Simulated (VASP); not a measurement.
**HfO2 in VASP: how settings move the PBE single point**

Aim: see what changed inputs do to the PBE single point of fluorite HfO2, under -2.0 % biaxial strain in the (111) plane, free along [111].

The runs shown are made with VASP 6.6.1. PAW datasets, plane waves. (Simulation; spin polarisation is off.)

**1. The cell**

The cell comes from an earlier relaxation with r2SCAN in another program, then strained, with the atoms relaxed again.

Space group R-3m (No. 166), trigonal; a = 3.505 Å, c = 8.982 Å in the conventional setting, 10.62 Å³ an atom. Around Hf lie 8 O at 2.16–2.23 Å; around O lie 4 Hf at 2.16–2.23 Å.

The structure in full:

```cif
data_structure
_symmetry_space_group_name_H-M 'P 1'
_symmetry_Int_Tables_number 1
_cell_length_a 3.6139
_cell_length_b 3.6139
_cell_length_c 3.6139
_cell_angle_alpha 58.020
_cell_angle_beta 58.020
_cell_angle_gamma 58.020
_cell_volume 31.86
loop_
_atom_site_label
_atom_site_type_symbol
_atom_site_fract_x
_atom_site_fract_y
_atom_site_fract_z
_atom_site_occupancy
Hf1 Hf 0.00000 0.00000 0.00000 1
O1 O 0.24805 0.24805 0.24805 1
O2 O 0.75195 0.75195 0.75195 1
```

**2. Baseline**

INCAR reads:

```
ENCUT = 520.000000
SIGMA = 0.020000
EDIFF = 1.00e-07
GGA = PE
PREC = Accurate
IBRION = -1
ISIF = 2
ISMEAR = -1
NBANDS = 18
NELM = 120
NSW = 0
LASPH = .TRUE.
LCHARG = .FALSE.
LWAVE = .FALSE.
LREAL = .FALSE.
```

KPOINTS reads:

```
KPOINTS created by Atomic Simulation Environment
0
Gamma
8 8 8
0 0 0
```

POSCAR reads:

```
Hf O
 1.0000000000000000
     0.0762758250000000    2.5548744979000002    2.5548744979000002
     2.5548744979000002    0.0762758250000000    2.5548744979000002
     2.5548744979000002    2.5548744979000002    0.0762758250000000
 Hf  O
   1   2
Cartesian
 -0.0000000000000000 -0.0000000000000000 -0.0000000000000000
  1.2864181250828457  1.2864181250828457  1.2864181250828457
  3.8996066957171540  3.8996066957171540  3.8996066957171536
```

A file KPOINTS_OPT adds named points for the levels; it doesn't enter the self-consistent loop.

Potentials: the recommended PBE PAW datasets, 22 valence electrons.

The run is started by

```bash
mpirun -np 1 vasp_std
```

The closing lines of the self-consistent loop in OSZICAR:

```text
DAV:  13    -0.302128420697E+02   -0.90457E-06   -0.14388E-06  2788   0.914E-03    0.240E-03
DAV:  14    -0.302128423287E+02   -0.25903E-06   -0.13920E-07  2584   0.264E-03    0.588E-03
DAV:  15    -0.302128422658E+02    0.62871E-07   -0.57770E-09  1612   0.570E-04
   1 F= -.30212842E+02 E0= -.30212842E+02  d E =-.856673E-12
```

Wall time 34 s (1 MPI rank of Intel Xeon Platinum 8488C, shared host); peak memory 0.2 GiB.

It gives: energy (σ→0) -30.2128 eV, pressure 6.56 GPa, gap on the mesh 3.87 eV.

**3. Altered input 1**

Changes to INCAR since step 2:

```diff
@@ -9,3 +9,2 @@
 NBANDS = 18
-NELM = 120
 NSW = 0
@@ -15 +14,3 @@
 LREAL = .FALSE.
+NELECT = 21.9
+NELM = 65
```

KPOINTS is that of step 2.

POSCAR is that of step 2.

The run is started by

```bash
mpirun -np 1 vasp_std
```

Standard output, without the iteration lines:

```text
POSCAR found type information on POSCAR HfO
 POSCAR found :  2 types and       3 ions
 LDA part: xc-table for (Slater+PW92), standard interpolation
 POSCAR, INCAR and KPOINTS ok, starting setup
 FFT: planning ... GRIDC
 FFT: planning ... GRID_SOFT
 FFT: planning ... GRID
 WAVECAR not read
 entering main loop
 the old and the new charge density differ
    0.504E+01
```

OSZICAR:

```text
N       E                     dE             d eps       ncg     rms          rms(c)
DAV:   1     0.900240515544E+02    0.90024E+02   -0.11829E+04  2340   0.115E+03
DAV:   2    -0.320839119152E+02   -0.12211E+03   -0.11864E+03  2988   0.289E+02
DAV:   3    -0.359894532062E+02   -0.39055E+01   -0.38757E+01  2716   0.454E+01
DAV:   4    -0.360124198849E+02   -0.22967E-01   -0.22961E-01  2870   0.384E+00
DAV:   5    -0.360125586844E+02   -0.13880E-03   -0.13880E-03  2600   0.278E-01    0.504E+01
DAV:   6    -0.307506194158E+02    0.52619E+01   -0.18068E+01  2394   0.312E+01    0.427E+01
DAV:   7    -0.306693247927E+02    0.81295E-01   -0.61459E-01  2690   0.648E+00    0.288E+01
DAV:   8    -0.306563753636E+02    0.12949E-01   -0.22234E-01  2560   0.438E+00    0.845E+00
DAV:   9    -0.306397502107E+02    0.16625E-01   -0.53260E-02  2466   0.191E+00    0.252E+00
DAV:  10    -0.306398502507E+02   -0.10004E-03   -0.30339E-03  2654   0.426E-01    0.134E-01
DAV:  11    -0.306398889861E+02   -0.38735E-04   -0.14682E-04  2790   0.106E-01    0.196E-01
DAV:  12    -0.306398985960E+02   -0.96099E-05   -0.33446E-05  2554   0.392E-02    0.269E-02
DAV:  13    -0.306398995605E+02   -0.96454E-06   -0.15299E-06  2754   0.957E-03    0.426E-03
DAV:  14    -0.306398998271E+02   -0.26654E-06   -0.13810E-07  2596   0.268E-03    0.592E-03
DAV:  15    -0.306398997682E+02    0.58901E-07   -0.72994E-09  1660   0.641E-04
   1 F= -.30639900E+02 E0= -.30639364E+02  d E =-.107213E-02
```

From OUTCAR:

```text
k-points           NKPTS =     65   k-points in BZ     NKDIM =     65   number of bands    NBANDS=     18

   NELECT =      21.9000    total number of electrons

   dimension x,y,z NGX =    28 NGY =   28 NGZ =   28
   dimension x,y,z NGXF=    56 NGYF=   56 NGZF=   56

  energy-cutoff  :      520.00
  volume of cell :       31.86
      direct lattice vectors                 reciprocal lattice vectors
     0.076275825  2.554874498  2.554874498    -0.204693879  0.198759899  0.198759899
     2.554874498  0.076275825  2.554874498     0.198759899 -0.204693879  0.198759899
     2.554874498  2.554874498  0.076275825     0.198759899  0.198759899 -0.204693879

 k-points in reciprocal lattice and weights: KPOINTS created by Atomic Simulation Env
   0.00000000  0.00000000  0.00000000       0.002
   0.12500000  0.00000000  0.00000000       0.012
   0.25000000  0.00000000  0.00000000       0.012
   0.37500000  0.00000000  0.00000000       0.012
   0.50000000  0.00000000  0.00000000       0.006
   0.12500000  0.12500000  0.00000000       0.012
   0.25000000  0.12500000  0.00000000       0.023
   0.37500000  0.12500000  0.00000000       0.023
[... 57 more k-points ...]

 E-fermi :   4.0662

 k-point     1 :       0.0000    0.0000    0.0000
  band No.  band energies     occupation
      1     -25.1000      2.00000
      2     -25.0785      2.00000
      3     -25.0785      2.00000
      4     -14.4630      2.00000
      5     -11.3414      2.00000
      6      -1.1527      2.00000
      7      -0.9913      2.00000
      8      -0.9913      2.00000
      9       3.7401      2.00000
     10       3.7401      2.00000
     11       3.8427      1.99997
     12       8.4471      0.00000
     13       8.4471      0.00000
     14      10.5246      0.00000
     15      14.9301      0.00000
     16      15.2348      0.00000
     17      15.2348      0.00000
     18      18.0980      0.00000

 k-point     2 :       0.1250    0.0000    0.0000
  band No.  band energies     occupation
      1     -25.1599      2.00000
      2     -25.1051      2.00000
      3     -25.0884      2.00000
      4     -14.2360      2.00000
      5     -11.5258      2.00000
      6      -0.9755      2.00000
      7      -0.8382      2.00000
      8      -0.5687      2.00000
      9       3.2831      2.00000
     10       3.4628      2.00000
     11       3.5266      2.00000
     12       8.7271      0.00000
     13       8.7758      0.00000
     14      11.1310      0.00000
     15      14.5343      0.00000
     16      14.6678      0.00000
     17      14.9939      0.00000
     18      18.1064      0.00000

[... the tables of k-points 3 to 65 left out ...]

  Total        0.4550369      0.4550369      0.4550369     -0.4558478     -0.4558478     -0.4558478
  in kB       22.8828534     22.8828534     22.8828534    -22.9236304    -22.9236304    -22.9236304
  external PRESSURE =      22.8828534 kB  Pullay stress =       0.0000000 kB

 POSITION                                       TOTAL-FORCE (eV/Angst)
 -----------------------------------------------------------------------------------
      0.00000      0.00000      0.00000        -0.000000      0.000000     -0.000000
      1.28642      1.28642      1.28642        -0.016103     -0.016103     -0.016103
      3.89961      3.89961      3.89961         0.016103      0.016103      0.016103
 -----------------------------------------------------------------------------------
    total drift:                                0.000000      0.000000      0.000000

  FREE ENERGIE OF THE ION-ELECTRON SYSTEM (eV)
  ---------------------------------------------------
  free  energy   TOTEN  =       -30.6398997682 eV

  energy  without entropy=      -30.6388276416  energy(sigma->0) =      -30.63936370
```

Run time: 36 s. Hardware: 1 MPI rank of Intel Xeon Platinum 8488C, shared host; peak memory 0.18 GiB.

Changed: NELECT = 21.9, NELM = 65. VASP runs to the end. Its total energy is on another scale than the reference's; the pressure goes from 6.6 to 2.3 GPa. The pressure of a charged cell depends on the background and is no physical response. The cell is charged, with a uniform background to balance it.

**4. Altered input 2**

Changes to INCAR since step 2:

```diff
@@ -15 +15,2 @@
 LREAL = .FALSE.
+ALGO = Conjugate
```

KPOINTS is that of step 2.

POSCAR is that of step 2.

The run is started by

```bash
mpirun -np 1 vasp_std
```

Standard output, without the iteration lines:

```text
POSCAR found type information on POSCAR HfO
 POSCAR found :  2 types and       3 ions
 LDA part: xc-table for (Slater+PW92), standard interpolation
 POSCAR, INCAR and KPOINTS ok, starting setup
 FFT: planning ... GRIDC
 FFT: planning ... GRID_SOFT
 FFT: planning ... GRID
 WAVECAR not read
 entering main loop
 gam= 0.000 g(H,U,f)=  0.249E+02 0.152E+02 0.423E-12 ort(H,U,f) = 0.000E+00 0.000E+00 0.000E+00
 gam= 0.000 trial= 0.400  step=  0.4498 mean=  0.4000
 gam= 0.050 g(H,U,f)=  0.143E+01 0.573E+00 0.264E-11 ort(H,U,f) =-0.468E+01 0.346E+01 0.190E-10
 gam= 0.050 trial= 0.405  step=  0.9648 mean=  0.4050
 gam= 0.168 g(H,U,f)=  0.329E+00 0.832E-02 0.446E-15 ort(H,U,f) =-0.244E+00 0.980E-01 0.229E-14
 gam= 0.168 trial= 0.461  step=  0.6318 mean=  0.4610
 gam= 0.127 g(H,U,f)=  0.414E-01 0.134E-02 0.120E-14 ort(H,U,f) = 0.670E-02-0.722E-02 0.425E-13
 gam= 0.127 trial= 0.478  step=  0.6420 mean=  0.4781
 gam= 0.106 g(H,U,f)=  0.433E-02 0.205E-03 0.254E-15 ort(H,U,f) =-0.107E-03 0.202E-03-0.340E-14
 gam= 0.106 trial= 0.494  step=  0.7526 mean=  0.4944
 gam= 0.133 g(H,U,f)=  0.575E-03 0.279E-04 0.853E-16 ort(H,U,f) =-0.311E-04 0.497E-04 0.615E-16
 gam= 0.133 trial= 0.520  step=  0.7475 mean=  0.5203
 gam= 0.164 g(H,U,f)=  0.928E-04 0.633E-05 0.851E-16 ort(H,U,f) =-0.109E-04 0.136E-04-0.119E-15
 gam= 0.164 trial= 0.543  step=  0.6880 mean=  0.5430
 gam= 0.126 g(H,U,f)=  0.107E-04 0.178E-05 0.429E-17 ort(H,U,f) = 0.880E-06 0.291E-05-0.178E-16
 gam= 0.126 trial= 0.557  step=  0.7871 mean=  0.5575
 gam= 0.178 g(H,U,f)=  0.198E-05 0.244E-06 0.124E-16 ort(H,U,f) =-0.213E-06 0.737E-06-0.383E-17
 gam= 0.178 trial= 0.580  step=  0.8951 mean=  0.5804
 gam= 0.250 g(H,U,f)=  0.511E-06 0.440E-07 0.715E-18 ort(H,U,f) =-0.464E-06 0.154E-06 0.350E-17
 gam= 0.250 trial= 0.612  step=  1.1876 mean=  0.6119
 gam= 0.000 g(H,U,f)=  0.140E-06 0.197E-07 0.447E-17 ort(H,U,f) =-0.118E-06-0.330E-07 0.516E-17
 gam= 0.000 trial= 0.669  step=  0.6888 mean=  0.6695
 gam= 0.152 g(H,U,f)=  0.225E-07 0.172E-08 0.123E-18 ort(H,U,f) = 0.727E-08-0.282E-08-0.804E-18
 gam= 0.152 trial= 0.671  step=  2.7355 mean=  0.6714
  continued last = 2.266  step=  1.1283 harm=  2.7355 4th-ord=  1.1283
  continued last = 1.007  step=  0.8934 harm=  0.9136 4th-ord=  0.8934
  steps along line     -0.67141E-04   0.67141E-04   0.67141E+00   0.22660E+01   0.10071E+01
  energies along line   0.16708E-11  -0.16708E-11  -0.14657E-07   0.18925E-07  -0.15599E-07
 final diagonalization occupied
```

OSZICAR:

```text
N       E                     dE             d eps       ncg     rms           ort
DAV:   1     0.914395590471E+02    0.91440E+02   -0.13737E+04  1170   0.129E+03
DAV:   2    -0.319456894587E+02   -0.12339E+03   -0.11988E+03  1170   0.290E+02
DAV:   3    -0.359194673307E+02   -0.39738E+01   -0.39586E+01  1170   0.458E+01
DAV:   4    -0.359425171463E+02   -0.23050E-01   -0.23044E-01  1170   0.386E+00
DAV:   5    -0.359426563616E+02   -0.13922E-03   -0.13921E-03  1170   0.279E-01
SDA:   6    -0.202299045670E+02    0.15713E+02   -0.13921E-03  1170   0.401E+02   0.000E+00
CGA:   7    -0.291938789164E+02   -0.89640E+01   -0.90177E+01  1170   0.201E+01  -0.122E+01
CGA:   8    -0.300983786641E+02   -0.90450E+00   -0.93788E+00  1170   0.337E+00  -0.146E+00
CGA:   9    -0.301971679568E+02   -0.98789E-01   -0.98854E-01  1170   0.427E-01  -0.520E-03
CGA:  10    -0.302108612432E+02   -0.13693E-01   -0.13686E-01  1170   0.454E-02   0.942E-04
CGA:  11    -0.302125748661E+02   -0.17136E-02   -0.17111E-02  1170   0.603E-03   0.186E-04
CGA:  12    -0.302128012825E+02   -0.22642E-03   -0.22612E-03  1170   0.991E-04   0.265E-05
CGA:  13    -0.302128358040E+02   -0.34521E-04   -0.34246E-04  1170   0.125E-04   0.379E-05
CGA:  14    -0.302128409540E+02   -0.51500E-05   -0.50898E-05  1170   0.222E-05   0.524E-06
CGA:  15    -0.302128419405E+02   -0.98650E-06   -0.10354E-05  1170   0.555E-06  -0.310E-06
SDA:  16    -0.302128421806E+02   -0.24013E-06   -0.28349E-06  1170   0.159E-06  -0.151E-06
CGA:  17    -0.302128422355E+02   -0.54904E-07   -0.54850E-07  1170   0.242E-07   0.445E-08
   1 F= -.30212842E+02 E0= -.30212842E+02  d E =-.110001E-11
```

Parts of OUTCAR:

```text
k-points           NKPTS =     65   k-points in BZ     NKDIM =     65   number of bands    NBANDS=     18

   NELECT =      22.0000    total number of electrons

   dimension x,y,z NGX =    28 NGY =   28 NGZ =   28
   dimension x,y,z NGXF=    56 NGYF=   56 NGZF=   56

  energy-cutoff  :      520.00
  volume of cell :       31.86
      direct lattice vectors                 reciprocal lattice vectors
     0.076275825  2.554874498  2.554874498    -0.204693879  0.198759899  0.198759899
     2.554874498  0.076275825  2.554874498     0.198759899 -0.204693879  0.198759899
     2.554874498  2.554874498  0.076275825     0.198759899  0.198759899 -0.204693879

 k-points in reciprocal lattice and weights: KPOINTS created by Atomic Simulation Env
   0.00000000  0.00000000  0.00000000       0.002
   0.12500000  0.00000000  0.00000000       0.012
   0.25000000  0.00000000  0.00000000       0.012
   0.37500000  0.00000000  0.00000000       0.012
   0.50000000  0.00000000  0.00000000       0.006
   0.12500000  0.12500000  0.00000000       0.012
   0.25000000  0.12500000  0.00000000       0.023
   0.37500000  0.12500000  0.00000000       0.023
[... 57 more k-points ...]

 E-fermi :   4.9099

 k-point     1 :       0.0000    0.0000    0.0000
  band No.  band energies     occupation
      1     -25.1275      2.00000
      2     -25.1052      2.00000
      3     -25.1052      2.00000
      4     -14.4042      2.00000
      5     -11.2564      2.00000
      6      -1.1171      2.00000
      7      -0.9532      2.00000
      8      -0.9532      2.00000
      9       3.8166      2.00000
     10       3.8166      2.00000
     11       3.9198      2.00000
     12       8.4088      0.00000
     13       8.4088      0.00000
     14      10.4854      0.00000
     15      14.9483      0.00000
     16      15.2536      0.00000
     17      15.2536      0.00000
     18      18.0373      0.00000

 k-point     2 :       0.1250    0.0000    0.0000
  band No.  band energies     occupation
      1     -25.1863      2.00000
      2     -25.1325      2.00000
      3     -25.1151      2.00000
      4     -14.1765      2.00000
      5     -11.4428      2.00000
      6      -0.9390      2.00000
      7      -0.7994      2.00000
      8      -0.5276      2.00000
      9       3.3519      2.00000
     10       3.5318      2.00000
     11       3.5959      2.00000
     12       8.6969      0.00000
     13       8.7452      0.00000
     14      11.0982      0.00000
     15      14.5394      0.00000
     16      14.6798      0.00000
     17      15.0082      0.00000
     18      18.4250      0.00000

[... the tables of k-points 3 to 65 left out ...]

  Total        1.3034195      1.3034195      1.3034195     -0.4315701     -0.4315701     -0.4315701
  in kB       65.5462376     65.5462376     65.5462376    -21.7027582    -21.7027582    -21.7027582
  external PRESSURE =      65.5462376 kB  Pullay stress =       0.0000000 kB

 POSITION                                       TOTAL-FORCE (eV/Angst)
 -----------------------------------------------------------------------------------
      0.00000      0.00000      0.00000        -0.000000      0.000000      0.000000
      1.28642      1.28642      1.28642        -0.006001     -0.006001     -0.006001
      3.89961      3.89961      3.89961         0.006001      0.006001      0.006001
 -----------------------------------------------------------------------------------
    total drift:                                0.000000      0.000000      0.000000

  FREE ENERGIE OF THE ION-ELECTRON SYSTEM (eV)
  ---------------------------------------------------
  free  energy   TOTEN  =       -30.2128422355 eV

  energy  without entropy=      -30.2128422355  energy(sigma->0) =      -30.21284224
```

Run time: 32 s. Hardware: 1 MPI rank of Intel Xeon Platinum 8488C, shared host; peak memory 0.21 GiB.

Changed: ALGO = Conjugate. VASP runs to the end. Against the reference the energy moves by less than 0.1 meV/atom. These tags change the road and not the goal, and the results agree.

(Continued in part 2 of 2.)
